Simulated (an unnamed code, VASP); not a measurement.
# Ta2NO2: VASP beside the unnamed code, part 3 of 3

Wanted: the spread between two codes on one cell, functional and k mesh. The cell is taken from a series of runs on this material, whose earlier steps may have relaxed, scaled, displaced or heated it; both programs get it as it stands.

VASP 6.6.1 and the unnamed code.

So far: Starting point; VASP: zone-centre phonons, PBEsol.

**3. The unnamed code: zone-centre phonons, PBEsol**

Level of this step: the unnamed code beside VASP: Kohn-Sham DFT, plane waves, PBEsol (unnamed code).

The unnamed code runs on its PAW soft_1 files.

The same cell, functional, mesh and smearing now go to the unnamed code, which takes its cutoff from its data sets.

input.yaml

```yaml
crystal:
  lattice:
    - [3.1012477371, 0.0, 0.0]
    - [-1.5506238685, 2.6857593238, 0.0]
    - [0.0, 0.0, 32.6]
  atoms:
    - { symbol: "N", position: [0.0, 0.0, 0.3067484663] }
    - { symbol: Ta, position: [0.3333333333, 0.6666666667, 0.3430484821] }
    - { symbol: Ta, position: [0.6666666667, 0.3333333333, 0.2704484504] }
    - { symbol: O, position: [0.6666666667, 0.3333333333, 0.3761112037] }
    - { symbol: O, position: [0.3333333333, 0.6666666667, 0.2373857288] }
  periodic: [true, true, false]
kpoints:
  mp_grid: { grid: [18, 18, 1] }
hamiltonian:
  xc: pbesol
  pseudopotentials: { kind: paw, paw: { folder: soft_1 }, xc_functional: pbe }
scf:
  occupations: { method: methfessel_paxton, width: 0.2 }
output:
  eigenvalues: true
phonons:
  method: dfpt
```

On the command line:

```
> dft run input.yaml --threads 4 --pin off --max-ram 16384MiB --backend cpu --events-out ev --progress --plain --runs-dir out
```

Numbers of over 12 decimals in the logs are rounded to 6 here.

The program printed:

```text
Warning: crystal.symmetry: narrowed to the stabiliser of the run's FFT grids — unitary ops 12 → 6. A phonons.method: dfpt run fills in the rows of the dynamical matrix that it does not solve by its symmetry operations, which is exact only for operations that map its FFT grids onto themselves: filled in by any other, the frequencies could depend on the order in which like atoms are typed, or, by more than the grids' own error, on where the crystal sits among the grids' points. Excluded: 6 operations. The run can therefore solve more perturbations, solve them on more k-points, or both, and cost more. [rest of the remark cut]
Engine: dft, aarch64-unknown-linux-gnu
Pseudopotentials: kind: paw
Pseudopotential: N, paw, valence charge 5, recommended cutoff 420 eV (normal), soft_1/N.paw
Pseudopotential: Ta, paw, valence charge 13, recommended cutoff 420 eV (normal), soft_1/Ta.paw
Pseudopotential: O, paw, valence charge 6, recommended cutoff 420 eV (normal), soft_1/O.paw
Functional definition: PBEsol
  exchange = pbesol_x
  correlation = pbesol_c
Crystal: 5 atoms, lattice volume = 271.532 Å³
Basis set: ecut = 420 eV, 5281 PW (Γ), exchange–correlation on 48×48×450 points (8 copies of the dense FFT grid, shifted against one another)
Bands: 27, of which v1, the nominal top of the filled ones, is band 22 counted from 1 (21 counted from 0)
Symmetry: 12 space group operations
k-points: 91 of 324 (irreducible under 2 space group operations, time reversal used)
Non-local potential: N, projectors of the file, l = 0: 2, l = 1: 2, l = 2: 1
Non-local potential: Ta, projectors of the file, l = 0: 3, l = 1: 2, l = 2: 2, l = 3: 1
Non-local potential: O, projectors of the file, l = 0: 2, l = 1: 2, l = 2: 1
PAW form: soft (Blöchl's): semilocal exchange-correlation on the pseudo side does not see the compensation charge
PAW frozen core: N, regenerated for the run's functional, and the local potential with it (the file was generated under x = pbe(κ = 0.804, μ = 0.219515), c = pbe(β = 0.066725))
PAW frozen core: Ta, regenerated for the run's functional, and the local potential with it (the file was generated under x = pbe(κ = 0.804, μ = 0.219515), c = pbe(β = 0.066725))
PAW frozen core: O, regenerated for the run's functional, and the local potential with it (the file was generated under x = pbe(κ = 0.804, μ = 0.219515), c = pbe(β = 0.066725))
PAW one-centre angular grid: N, 110 points (default); XC on 64 Gauss nodes
PAW one-centre angular grid: Ta, 590 points (default); XC on 64 Gauss nodes
PAW one-centre angular grid: O, 110 points (default); XC on 64 Gauss nodes
Initial density: superposition of atomic densities (neutral atoms: chi_scale 0, normalization atom)
Initial wavefunctions: pseudopotential atomic-orbital guess
Functional: x = pbesol(κ = 0.804, μ = 0.123457), c = pbesol(β = 0.046)
SCF iter   1: F=—  HF=-21123.995194 eV  |F-HF|=—  |Δ(HF+E_count)|=         —  Δρ=7.27e-2  dr2=1.63e1  ethr=3.10e-3  ⟨swp⟩=12.1  Hψ=18802  notcnv=0
preconditioner: auto → LDOS  [metal: Δε(μ)=0.018 eV  Ē_g=12.538 eV  σ=0.200 eV  W_gap=0.08  n_scr=20 (ndim 8)  ℏωp=11.7 eV  f_vac=0.763  D(μ)=1.29/eV (n_scr^D=8)  β→1.0]
SCF iter   2: F=—  HF=-21123.009099 eV  |F-HF|=—  |Δ(HF+E_count)|=   9.86e-1  S|Δr|=    0.00e0  Δρ=8.46e-2  dr2=1.59e1  ethr=3.10e-3  ⟨swp⟩=6.4  Hψ=10289  notcnv=0  defer=64
SCF iter   3: F=—  HF=-21119.608571 eV  |F-HF|=—  |Δ(HF+E_count)|=    3.40e0  S|Δr|=    0.00e0  Δρ=8.52e-3  dr2=2.15e-1  ethr=3.10e-3  ⟨swp⟩=5.7  Hψ=8643  notcnv=0  defer=31
SCF iter   4: F=—  HF=-21119.568554 eV  |F-HF|=—  |Δ(HF+E_count)|=   4.00e-2  S|Δr|=    0.00e0  Δρ=2.11e-3  dr2=1.62e-2  ethr=4.99e-4  ⟨swp⟩=3.6  Hψ=6081  notcnv=0  defer=41
SCF iter   5: F=—  HF=-21119.565908 eV  |F-HF|=—  |Δ(HF+E_count)|=   2.65e-3  S|Δr|=    0.00e0  Δρ=6.59e-4  dr2=1.26e-3  ethr=3.76e-5  ⟨swp⟩=3.2  Hψ=4909  notcnv=0  defer=41
SCF iter   6: F=—  HF=-21119.565907 eV  |F-HF|=—  |Δ(HF+E_count)|=   8.46e-7  S|Δr|=    0.00e0  Δρ=1.93e-4  dr2=1.22e-4  ethr=2.94e-6  ⟨swp⟩=3.6  Hψ=5400  notcnv=0  defer=41
SCF iter   7: F=—  HF=-21119.565880 eV  |F-HF|=—  |Δ(HF+E_count)|=   2.71e-5  S|Δr|=    0.00e0  Δρ=5.54e-5  dr2=8.50e-6  ethr=2.83e-7  ⟨swp⟩=3.5  Hψ=5063  notcnv=0  defer=41
SCF iter   8: F=—  HF=-21119.565885 eV  |F-HF|=—  |Δ(HF+E_count)|=   5.61e-6  S|Δr|=    0.00e0  Δρ=1.23e-5  dr2=5.70e-7  ethr=1.98e-8  ⟨swp⟩=3.5  Hψ=5605  notcnv=0  defer=41
SCF iter   9: F=—  HF=-21119.565877 eV  |F-HF|=—  |Δ(HF+E_count)|=   7.74e-6  S|Δr|=    0.00e0  Δρ=1.94e-6  dr2=5.23e-9  ethr=1.33e-9  ⟨swp⟩=3.8  Hψ=5569  notcnv=0  defer=41
SCF iter  10: F=—  HF=-21119.565878 eV  |F-HF|=—  |Δ(HF+E_count)|=   6.78e-8  S|Δr|=    0.00e0  Δρ=4.81e-7  dr2=4.33e-10  ethr=1.22e-11  ⟨swp⟩=4.4  Hψ=7009  notcnv=0  defer=41
SCF iter  11: F=—  HF=-21119.565878 eV  |F-HF|=—  |Δ(HF+E_count)|=   1.91e-9  S|Δr|=    0.00e0  Δρ=1.00e-7  dr2=1.95e-11  ethr=1.01e-12  ⟨swp⟩=3.7  Hψ=6232  notcnv=0  defer=41
SCF iter  12: F=-21119.565878 eV  HF=-21119.565878 eV  |F-HF|=9.46e-11  |Δ(HF+E_count)|=  5.09e-11  S|Δr|=    0.00e0  Δρ=3.55e-8  dr2=2.11e-12  ethr=1.00e-12  ⟨swp⟩=22.0  Hψ=24141  notcnv=0
SCF 1 converged in 12 iterations: F = -21119.565878 eV  dr2 = 2.11e-12
  greatest PAW one-centre occupation: 0.999 electrons in one spin orbital (limit 2), on the Ta atom at site 2 (counted from 0), in its partial waves of l = 0
DFPT response loops at Γ: preconditioner auto → none (partly filled bands, converged f_vac=0.775); β = 0.50; Broyden in place of MSR1
SCF converged after 12 iterations
Stability not checked: this state was not tested for a lower state beside it, because cold or Methfessel-Paxton smearing, or corrected tetrahedra, fill the levels in a way that the test cannot read (fill_not_monotonic; see scf.lower_state_search)
Free energy (F): -21119.565878 eV
Harris-Foulkes:  -21119.565878 eV  (|F-HF|=9.46e-11)
Internal energy: -21119.565026 eV  (E = F + TS)
E sigma→0 (E₀):  -21119.565665 eV
Entropy (-TS):   -0.000852 eV (-0.170 meV/atom)
Fermi energy:    -5.297691 eV
Step filling:    the computed levels leave a gap of 0.0618 eV = 0.3 smearing widths at the electron count; against every level under it full and every level over it empty, smearing changes F+E_penalty+E_count by -0.305 meV and its σ→0 estimate by -0.092 meV
--- Per-component energies (eV) ---
  E_band       = -1166.547246
  E_kinetic    = 1253.609427
  E_local      = -129024.791936  (includes V_loc(G=0)·N_el)
  E_nonlocal   = 123.991236
  E_hartree    = 63760.928820
  E_xc         = -839.078412
  E_vxc        = -724.880504  (∫ρ·V_xc dr)
  E_paw        = -16799.732278  (= ΣΔE_a)
  E_vpaw       = -316.335696  (= ΣTr[D̂ρ^β])
  E_aug_tail   = 0.002495  (compensation charges beyond the density's cutoff)
  E_ewald      = 60404.979521
  E_core_change = 0.526100  (= ΣΔE_core)
  E_smearing   = -0.000852  (= −TS)
  E_closure    = -0.000000  (closes the sum)
  Σ components = -21119.565878   (vs F -21119.565878, Δ=0.00e0)
--- Band table (eV; the first three rows and the last of 91) ---
  k-point 0: bands = [... 18 lower, -9.1655, -9.1655, -6.5755, -6.5755, -5.6644, -3.8482, -3.8482, -3.2764, ... 1 higher]
  k-point 1: bands = [... 18 lower, -9.2820, -9.2565, -6.5414, -6.4290, -5.6705, -3.8096, -3.7931, -3.2504, ... 1 higher]
  k-point 2: bands = [... 18 lower, -9.5451, -9.0840, -6.6307, -6.0755, -5.5499, -3.6768, -3.6670, -3.1796, ... 1 higher]
  k-point 90: bands = [... 18 lower, -10.3361, -9.7904, -6.2319, -5.5059, -3.5103, -3.2325, -2.7444, -2.1596, ... 1 higher]
--- Phonons (Γ-DFPT): 10 representative perturbations + reference, on 91 of 324 k-points (Σ response iterations 49) ---
  ASR residual: 4.507e-5 → 0.000e0 eV/Å²; symmetrization residual: 6.834e-6 eV/Å²
  The last average, over the group as it would stand without the narrowing to the FFT grids, took up to 1.030e-6 eV/Å² of the zone centre's force constants
  ASR residual per site (eV/Å²): 4.51e-5 2.04e-5 2.25e-5 2.60e-5 2.84e-5
  Γ frequencies (cm⁻¹): 0.00 0.00 0.00 114.77 114.77 200.53 383.36 383.36 395.42 395.42 555.58 564.73 600.24 639.85 639.85
  non-analytic LO–TO correction: not included (Born effective charges unavailable; polar crystals: no LO–TO splitting at Γ)
```

Run time: 3.7 min. Hardware: 4 threads of Arm Neoverse V2, shared host; peak memory 2.3 GiB.

**4. Side by side**

Known differences besides the potentials themselves: the unnamed code cuts the interaction across the vacuum, VASP repeats the sheet without a dipole correction; the data sets hold 43 valence electrons in the unnamed code (on its PAW soft_1 files) and 39 in VASP; the cutoff is 420 eV in the unnamed code and 600 eV in VASP; the unnamed code makes its cores anew for this functional, VASP keeps those of its PBE data sets. Total energies have different zeros and are not compared.

Compared:

```csv
quantity,unnamed code,VASP,difference
optical mode 1 to 2 (cm⁻¹),114.8,115.3,-0.42 %
optical mode 3 (cm⁻¹),200.5,200.7,-0.10 %
optical mode 4 to 5 (cm⁻¹),383.4,389.3,-1.51 %
optical mode 6 to 7 (cm⁻¹),395.4,400.7,-1.32 %
optical mode 8 (cm⁻¹),555.6,557.1,-0.28 %
optical mode 9 (cm⁻¹),564.7,564.5,+0.04 %
optical mode 10 (cm⁻¹),600.2,602.7,-0.41 %
optical mode 11 to 12 (cm⁻¹),639.9,642.8,-0.46 %
```

Modes are paired by rising frequency, not by their patterns, so a pair may set unlike modes beside each other; they are those without the splitting of longitudinal modes. Where the cell holds vacuum, a pressure given here is an average over it and none of the material.

**5. What came out**

| Quantity | Value |
| --- | --- |
| r.m.s. difference of the optical zone-centre modes, each program's sorted by frequency (zone-centre phonons, PBEsol) | 3.6 cm⁻¹ |
| difference in optical mode 4 to 5 (zone-centre phonons, PBEsol) | -1.5 % |

**Reading.** The r.m.s. difference of the optical zone-centre modes, each program's sorted by frequency is 3.6 cm⁻¹ (zone-centre phonons, PBEsol). The data sets hold unlike numbers of valence electrons (43 in the unnamed code and 39 in VASP), so part of the differences may come from the potentials. Among the rows given in per cent, the largest difference of the zone-centre phonons, PBEsol pair is in optical mode 4 to 5, -1.5 %. How closely two codes agree says nothing of how well the functional describes the real material.

[Lines on the potential files, build, host, timing and source positions are cut from VASP's logs without a mark.]

[Logs are printed without paths, hosts, clocks, repeated set-up lines and the standing remarks that a program may print on its own settings, such as how far it seeks lower states.]

[Hosts, paths, dates, database ids (printed as entryN), source tags and the programs' standing remarks are cut or masked in the printed files.]

[VASP runs that did not converge can be left out without a line of their own.]
